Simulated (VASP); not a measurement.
Given:

```
CELL_PARAMETERS angstrom
      2.04101    -3.53513     0.00000
      2.04101     3.53513     0.00000
      0.00000     0.00000     6.63116
ATOMIC_POSITIONS crystal
  Cd 0.66667 0.33333 0.50002
  Cd 0.33333 0.66667 0.00002
  S  0.66667 0.33333 0.87698
  S  0.33333 0.66667 0.37698
```

Calculation: LDA (Ceperley-Alder, Perdew-Zunger), VASP's LDA PAW potentials (set 64) (plane waves; VASP). Numerical set-up: 480 eV cut-off, 12×12×6 Γ-centred mesh, Gaussian smearing of 0.050 eV, potentials Cd S.

Each row applies one change to this cell, which was relaxed at other settings and keeps the small stress of the first row; at a fixed cut-off the stress holds a Pulay part, so it need not integrate to ΔE exactly. Stress is in GPa, positive when the cell is compressed; gaps are those on the k-mesh, and 0.00 means metallic.

```tsv
change	ΔE (meV/atom)	σxx	σyy	σzz	largest shear component, with its sign (GPa)	gap (eV)
none	0.0	0.24	0.24	0.37	0.00	1.06
shear strain γ_xy = +0.5 % with the ions relaxed	0.0	0.25	0.25	0.42	-0.09	1.05
shear strain γ_xy = -0.5 % with the ions relaxed	0.0	0.25	0.25	0.42	0.09	1.05
shear strain γ_xy = +1.0 % with the ions relaxed	0.1	0.24	0.25	0.42	-0.18	1.04
shear strain γ_xy = -1.0 % with the ions relaxed	0.1	0.24	0.25	0.42	0.18	1.04
shear strain γ_xy = +1.5 % with the ions relaxed	0.3	0.23	0.25	0.43	-0.27	1.03
shear strain γ_xy = -1.5 % with the ions relaxed	0.3	0.23	0.25	0.43	0.27	1.03
```

The first row has the ions held as given. The step in σzz from 0.37 to 0.42 GPa hardly changes with the size of the shear: it is an offset between that run and the sheared, ion-relaxed ones, not an effect of the shear. Failed runs are left out, and for metals the shear rows, which the mesh's noise covers.

The compound is CdS in the wurtzite structure.
